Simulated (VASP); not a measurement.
# SrSeBr (P1) in VASP: single point with r2SCAN

Aim: the single point of SrSeBr with r2SCAN.

Everything below comes from runs of VASP 6.6.1. Logs are shortened: lines on timing, memory, paths and dates and some standing lists are left out, and cuts for length are marked.

## (1) The crystal as given

The typed cell holds 6 atoms: a = 4.470 Å, b = 4.471 Å, c = 7.787 Å, α = 90.89°, β = 88.40°, γ = 88.22°.

The cell was built by a generator and needn't be a form met in nature.

## (2) Single point, r2SCAN

Contents of POSCAR:

```
SrSeBr
1.0
    4.4690951000      0.0697289900      0.0637148100
    0.0697289900      4.4706185800     -0.0359017300
    0.1074471300     -0.0605433200      7.7861533200
Sr Se Br
2 2 2
Direct
    0.2420220000      0.2748450000      0.1723090000
    0.7597940000      0.6758210000      0.8413550000
    0.7531820000      0.2419150000      0.0310010000
    0.3011660000      0.7592960000      0.0121900000
    0.2038580000      0.1395240000      0.6473180000
    0.7930220000      0.8022230000      0.3325930000
```

Contents of INCAR.step1:

```
SYSTEM = SrSeBr
  PREC = Accurate
  ENCUT = 520
  ISMEAR = -5
  SIGMA = 0.2178
  LREAL = .False.
  LASPH = .True.
  NELM = 100
  GGA = PE
  ALGO = Normal
  EDIFF = 1E-4
  LWAVE = .True.
  LCHARG = .False.
```

Contents of INCAR.step2:

```
SYSTEM = SrSeBr
  PREC = Accurate
  ENCUT = 520
  EDIFF = 1E-7
  ISMEAR = 0
  SIGMA = 0.2178
  LREAL = .False.
  LASPH = .True.
  NELM = 100
  ALGO = Normal
  ISIF = 2
  LWAVE = .False.
  LCHARG = .False.
  METAGGA = R2SCAN
  LMIXTAU = .True.
  LORBIT = 10
  ISTART = 1
```

Contents of KPOINTS:

```
Automatic mesh
0
Gamma
  4 4 3
  0 0.5 0
```

Potentials or basis: VASP PAW PBE potentials, release 64 (Sr_sv, Se, Br).

Run with:

```console
> cat potpaw_PBE.64/Sr_sv/POTCAR potpaw_PBE.64/Se/POTCAR potpaw_PBE.64/Br/POTCAR > POTCAR
> cp INCAR.step1 INCAR
> mpirun -np 1 vasp_std > vasp.out
> cp INCAR.step2 INCAR
> mpirun -np 1 vasp_std > vasp.out
```

OUTCAR:

```text
SYSTEM = SrSeBr
   PREC = Accurate
   ENCUT = 520
   EDIFF = 1E-7
   ISMEAR = 0
   LREAL = .False.
   LASPH = .True.
   NELM = 100
   ISIF = 2
   METAGGA = R2SCAN
   LORBIT = 10
   ISTART = 1

 ion  position               nearest neighbor table
   1  0.242  0.275  0.172-   3 2.48   3 2.51   4 2.53   4 2.61   6 3.20   6 3.26   6 3.47   6 3.69
                             5 3.76   2 3.84   2 3.91   2 4.27   2 4.35
   2  0.760  0.676  0.841-   4 2.43   3 2.46   4 2.83   3 2.91   5 3.27   5 3.38   5 3.57   5 3.83
                             1 3.84   6 3.87   1 3.91   1 4.27   1 4.35
   3  0.753  0.242  0.031-   2 2.46   1 2.48   1 2.51   2 2.91
   4  0.301  0.759  0.012-   2 2.43   1 2.53   1 2.61   2 2.83
   5  0.204  0.140  0.647-   2 3.27   2 3.38   2 3.57   1 3.76   2 3.83
   6  0.793  0.802  0.333-   1 3.20   1 3.26   1 3.47   1 3.69   2 3.87

  LATTYP: Found a triclinic cell.
 ALAT       =     4.4700931447
 B/A-ratio  =     2.0327411773
 C/A-ratio  =     1.0002714319
 COS(alpha) =     0.0019286715
 COS(beta)  =     0.0310734414
 COS(gamma) =     0.5158785582

  Lattice vectors:

 A1 = (  -4.4690951000,  -0.0697289900,  -0.0637148100)
 A2 = (  -4.5765422300,  -0.0091856700,  -7.8498681300)
 A3 = (  -0.0697289900,  -4.4706185800,   0.0359017300)

Analysis of symmetry for initial positions (statically):
=====================================================================
 Subroutine PRICEL returns:
 Original cell was already a primitive cell.

 Routine SETGRP: Setting up the symmetry group for a
 triclinic supercell.

 Subroutine GETGRP returns: Found  1 space group operations
 (whereof  1 operations were pure point group operations)
 out of a pool of  2 trial point group operations.

The static configuration has the point symmetry C_1 .

Analysis of symmetry for dynamics (positions and initial velocities):
=====================================================================
 Subroutine PRICEL returns:
 Original cell was already a primitive cell.

 Routine SETGRP: Setting up the symmetry group for a
 triclinic supercell.

 Subroutine GETGRP returns: Found  1 space group operations
 (whereof  1 operations were pure point group operations)
 out of a pool of  2 trial point group operations.

The dynamic configuration has the point symmetry C_1 .

 Subroutine INISYM returns: Found  1 space group operations
 (whereof  1 operations are pure point group operations),
 and found     1 'primitive' translations

----------------------------------------------------------------------------------------

                                     Primitive cell

  volume of cell :     155.4857

  direct lattice vectors                    reciprocal lattice vectors
     4.469095100  0.069728990  0.063714810     0.223858243 -0.003516582 -0.003116537
     0.069728990  4.470618580 -0.035901730    -0.003516582  0.223751903  0.001788371
     0.107447130 -0.060543320  7.786153320    -0.001848067  0.001060490  0.128466874

  length of vectors
     4.470093145  4.471306471  7.787130017     0.223907553  0.223786681  0.128484542

  position of ions in fractional coordinates (direct lattice)
     0.242022000  0.274845000  0.172309000
     0.759794000  0.675821000  0.841355000
     0.753182000  0.241915000  0.031001000
     0.301166000  0.759296000  0.012190000
     0.203858000  0.139524000  0.647318000
     0.793022000  0.802223000  0.332593000

  ion indices of the primitive-cell ions
   primitive index   ion index
                 1           1
                 2           2
                 3           3
                 4           4
                 5           5
                 6           6

----------------------------------------------------------------------------------------

 KPOINTS: Automatic mesh

Automatic generation of k-mesh.
 Grid dimensions read from file:
 generate k-points for:    4    4    3

 Generating k-lattice:

  Cartesian coordinates                     Fractional coordinates (reciprocal lattice)
     0.055964561 -0.000879146 -0.000779134     0.250000000 -0.000000000  0.000000000
    -0.000879146  0.055937976  0.000447093    -0.000000000  0.250000000  0.000000000
    -0.000616022  0.000353497  0.042822291    -0.000000000  0.000000000  0.333333333

  Length of vectors
     0.055976888  0.055946670  0.042828181

  Shift w.r.t. Gamma in fractional coordinates (k-lattice)
     0.000000000  0.500000000  0.000000000

 Subroutine IBZKPT returns following result:
 ===========================================

 Found     24 irreducible k-points:

 Following reciprocal coordinates:
            Coordinates               Weight
 -0.000000  0.125000 -0.000000      2.000000
  0.250000  0.125000  0.000000      2.000000
  0.500000  0.125000  0.000000      2.000000
 -0.250000  0.125000  0.000000      2.000000
 -0.000000  0.375000 -0.000000      2.000000
  0.250000  0.375000  0.000000      2.000000
[... 16 lines left out ...]
  0.500000 -0.125000  0.333333      2.000000
 -0.250000 -0.125000  0.333333      2.000000
   k-points           NKPTS =     24   k-points in BZ     NKDIM =     24   number of bands    NBANDS=     27
   number of dos      NEDOS =    301   number of ions     NIONS =      6
   total plane-waves  NPLWV =  77760
   dimension x,y,z NGX =    36 NGY =   36 NGZ =   60
   dimension x,y,z NGXF=    72 NGYF=   72 NGZF=  120
   ions per type =               2   2   2
   NGX,Y,Z   is equivalent  to a cutoff of  13.39, 13.39, 12.81 a.u.
   NGXF,Y,Z  is equivalent  to a cutoff of  26.78, 26.77, 25.62 a.u.
 SYSTEM =  SrSeBr
   PREC   = accura    normal or accurate (medium, high low for compatibility)
   ISTART =      1    job   : 0-new  1-cont  2-samecut
   ICHARG =      0    charge: 1-file 2-atom 10-const
   ISPIN  =      1    spin polarized calculation?
   LNONCOLLINEAR =      F non collinear calculations
   LSORBIT =      F    spin-orbit coupling
   LASPH  =      T    aspherical Exc in radial PAW
   ENCUT  =  520.0 eV  38.22 Ry    6.18 a.u.   8.31  8.31 14.48*2*pi/ulx,y,z
   NELM   =    100;   NELMIN=  2; NELMDL=  0     # of ELM steps
   EDIFF  = 0.1E-06   stopping-criterion for ELM
   LREAL  =      F    real-space projection
   EDIFFG = 0.1E-05   stopping-criterion for IOM
   NSW    =      0    number of steps for IOM
   IBRION =     -1    ionic relax: 0-MD 1-quasi-New 2-CG
   NFREE  =      0    steps in history (QN), initial steepest desc. (CG)
   ISIF   =      2    stress and relaxation
   ISYM   =      2    0-nonsym 1-usesym 2-fastsym
   POTIM  = 0.5000    time-step for ionic-motion
   TEBEG  =    0.0;   TEEND  =   0.0 temperature during run
   PSTRESS=    0.0 pullay stress
   NELECT =      46.0000    total number of electrons
   NUPDOWN=      -1.0000    fix difference up-down
   EMIN   =  10.00;   EMAX   =-10.00  energy-range for DOS
   EFERMI =   0.00;   METHOD = LEGACY
   ISMEAR =     0;   SIGMA  =   0.22  broadening in eV -4-tet -1-fermi 0-gaus
   EFERMI_NEDOS =   21; number of points for ismear=-14 and -15
   IALGO  =     38    algorithm
   IMIX   =      4    mixing-type and parameters
     AMIX     =   0.40;   BMIX     =  1.00
     AMIX_MAG =   1.60;   BMIX_MAG =  1.00
  volume/ion in A,a.u.               =      25.91       174.88
  Fermi-wavevector in a.u.,A,eV,Ry     =   1.090847  2.061403 16.190225  1.189948
  Thomas-Fermi vector in A             =   2.227080
   LORBIT       =     10    0 simple, 1 ext, 2 COOP (PROOUT), +10 PAW based schemes
   METAGGA = R2SCAN    functional components
   LHFCALC =     F    Hartree Fock is set to
   AEXX    =    0.0000 exact exchange contribution
   IVDW    =     0    specifies the selected vdW correction
   LEPSILON=     F    determine dielectric tensor
   LRPA    =     F    only Hartree local field effects (RPA)
 non-spin polarized calculation
 Gauss-broadening in eV      SIGMA  =   0.22
  energy-cutoff  :      520.00
  volume of cell :      155.49
 maximum number of plane-waves:      4206
 NGX is ok and might be reduce to    36
   NGX = 17   NGY = 17   NGZ = 29

 number of electron      45.9999999 magnetization

 Free energy of the ion-electron system (eV)
  ---------------------------------------------------
  ext. energy  EPLUGINS =         0.00000000
  ---------------------------------------------------
  free energy    TOTEN  =       -88.54536523 eV

  energy without entropy =      -88.44495093  energy(sigma->0) =      -88.49515808

 E-fermi :   2.0531     XC(G=0):  -9.6243

 val. band max:        2.0417935244   @ k =  -0.0000   0.3750  -0.0000
 cond. band min:       2.0707899352   @ k =   0.0000   0.1250   0.3333
 fundamental gap:      0.0289964108
 Fermi energy:         2.0530538275

 k-point     1 :      -0.0000    0.1250   -0.0000
  band No.  band energies     occupation
      1     -32.8726      2.00000
      2     -32.6026      2.00000
      3     -15.4977      2.00000
      4     -14.8240      2.00000
      5     -14.6351      2.00000
      6     -14.4592      2.00000
[... 19 lines left out ...]
     26       6.8976      0.00000
     27       7.2656      0.00000

 k-point     2 :       0.2500    0.1250    0.0000
  band No.  band energies     occupation
      1     -32.8673      2.00000
      2     -32.5986      2.00000
      3     -15.6385      2.00000
      4     -15.0932      2.00000
      5     -14.6037      2.00000
      6     -14.4945      2.00000
[... 19 lines left out ...]
     26       7.2934      0.00000
     27       7.7047      0.00000

 k-point     3 :       0.5000    0.1250    0.0000
  band No.  band energies     occupation
      1     -32.8617      2.00000
      2     -32.5948      2.00000
      3     -15.7840      2.00000
      4     -15.3307      2.00000
      5     -14.5899      2.00000
      6     -14.4589      2.00000
[... 19 lines left out ...]
     26       7.2051      0.00000
     27       7.5065      0.00000

 k-point     4 :      -0.2500    0.1250    0.0000
  band No.  band energies     occupation
      1     -32.8670      2.00000
      2     -32.5988      2.00000
      3     -15.6182      2.00000
      4     -15.1245      2.00000
      5     -14.6417      2.00000
      6     -14.4774      2.00000
[... 19 lines left out ...]
     26       7.1011      0.00000
     27       7.8273      0.00000

 k-point     5 :      -0.0000    0.3750   -0.0000
  band No.  band energies     occupation
      1     -32.8659      2.00000
      2     -32.5982      2.00000
      3     -15.4994      2.00000
      4     -15.2087      2.00000
      5     -14.6421      2.00000
      6     -14.5413      2.00000
[... 19 lines left out ...]
     26       7.3178      0.00000
     27       7.6014      0.00000

 k-point     6 :       0.2500    0.3750    0.0000
  band No.  band energies     occupation
      1     -32.8616      2.00000
      2     -32.5932      2.00000
      3     -15.6324      2.00000
      4     -15.3315      2.00000
      5     -14.6576      2.00000
      6     -14.5608      2.00000
[... 444 lines left out ...]
      1     -32.8726      2.00000
      2     -32.6026      2.00000
      3     -15.4970      2.00000
      4     -14.8243      2.00000
      5     -14.6354      2.00000
      6     -14.4615      2.00000
[... 19 lines left out ...]
     26       7.0000      0.00000
     27       7.4260      0.00000

 k-point    22 :       0.2500   -0.1250    0.3333
  band No.  band energies     occupation
      1     -32.8670      2.00000
      2     -32.5988      2.00000
      3     -15.6212      2.00000
      4     -15.1267      2.00000
      5     -14.6389      2.00000
      6     -14.4756      2.00000
[... 19 lines left out ...]
     26       7.1304      0.00000
     27       7.7580      0.00000

 k-point    23 :       0.5000   -0.1250    0.3333
  band No.  band energies     occupation
      1     -32.8617      2.00000
      2     -32.5948      2.00000
      3     -15.7880      2.00000
      4     -15.3333      2.00000
      5     -14.5847      2.00000
      6     -14.4583      2.00000
[... 19 lines left out ...]
     26       7.1249      0.00000
     27       7.4765      0.00000

 k-point    24 :      -0.2500   -0.1250    0.3333
  band No.  band energies     occupation
      1     -32.8672      2.00000
      2     -32.5986      2.00000
      3     -15.6410      2.00000
      4     -15.0941      2.00000
      5     -14.6006      2.00000
      6     -14.4973      2.00000
[... 19 lines left out ...]
     26       7.3424      0.00000
     27       7.6249      0.00000

------------------------ aborting loop because EDIFF is reached ----------------------------------------

  FORCE on cell =-STRESS in cart. coord.  units (eV):
  Direction    XX          YY          ZZ          XY          YZ          ZX
  --------------------------------------------------------------------------------------
  -------------------------------------------------------------------------------------
  Total       27.7321279     20.6793016     22.2798886      0.9515842     -4.8588488     -4.1033242
  in kB      285.7613030    213.0865757    229.5795703      9.8054485    -50.0672353    -42.2820517
  external PRESSURE =     242.8091497 kB  Pullay stress =       0.0000000 kB

 VOLUME and BASIS-vectors are now :
 -----------------------------------------------------------------------------
  energy-cutoff  :      520.00
  volume of cell :      155.49
      direct lattice vectors                 reciprocal lattice vectors
     4.469095100  0.069728990  0.063714810     0.223858243 -0.003516582 -0.003116537
     0.069728990  4.470618580 -0.035901730    -0.003516582  0.223751903  0.001788371
     0.107447130 -0.060543320  7.786153320    -0.001848067  0.001060490  0.128466874

 POSITION                                       TOTAL-FORCE (eV/Angst)
 -----------------------------------------------------------------------------------
      1.11930      1.23517      1.34718         0.028158     -0.482556      7.524473
      3.53312      3.02338      6.57507         3.353451      2.484820     -7.592774
      3.38624      1.13215      0.28068        -0.234251     -2.788306     -0.934675
      1.40019      3.41478      0.08684        -3.203823      0.811920     -0.114870
      0.99034      0.59878      5.04810         0.215785      0.425418     -0.091508
      3.63577      3.62159      2.61135        -0.159321     -0.451296      1.209353
 -----------------------------------------------------------------------------------
    total drift:                               -0.000101      0.000091      0.001166

  FREE ENERGIE OF THE ION-ELECTRON SYSTEM (eV)
  ---------------------------------------------------
  free  energy   TOTEN  =       -88.5453652338 eV

  energy  without entropy=      -88.4449509302  energy(sigma->0) =      -88.49515808

 total charge

# of ion       s       p       d       tot
------------------------------------------
    1        2.040   5.934   0.498   8.472
    2        2.035   5.919   0.427   8.381
    3        1.504   2.568   0.046   4.118
    4        1.500   2.570   0.041   4.111
    5        1.606   3.277   0.006   4.889
    6        1.614   3.278   0.011   4.903
--------------------------------------------------
tot         10.299  23.546   1.029  34.875
```

Wall time 4.3 min (1 thread of Intel Xeon Platinum 8488C (Sapphire Rapids), shared host); peak memory 0.34 GiB.

What came out:

| Quantity | Value |
| --- | --- |
| Free energy | -88.5454 eV |
| Pressure | 24.3 GPa |
| Largest force | 8.664 eV/Å |
| Band gap on the k mesh | none (metal or under the smearing width) |
| Valence electrons inside the program's atomic spheres | Sr 8.47, 8.38; Se 4.12, 4.11; Br 4.89, 4.90 |

Forces in eV/Å, atoms in the order of the input:
```
Sr   0.028 -0.483  7.524
Sr   3.353  2.485 -7.593
Se  -0.234 -2.788 -0.935
Se  -3.204  0.812 -0.115
Br   0.216  0.425 -0.092
Br  -0.159 -0.451  1.209
```

Levels at points of the mesh, in eV from the Fermi level:
| k point | band 19 | band 20 | band 21 | band 22 | band 23 | band 24 | band 25 | band 26 | band 27 |
| --- | --- | --- | --- | --- | --- | --- | --- | --- | --- |
| (0.00, 0.12, 0.00) | -1.66 | -1.37 | -1.20 | -0.21 | 0.10 | 0.42 | 4.24 | 4.84 | 5.21 |

Caveat: so large a pressure means that the cell lies far from this level's equilibrium, or that cutoff or potentials fall short; the potentials were made for another functional, which shifts forces and pressure; tetrahedron occupations give inexact forces and stress in metals.
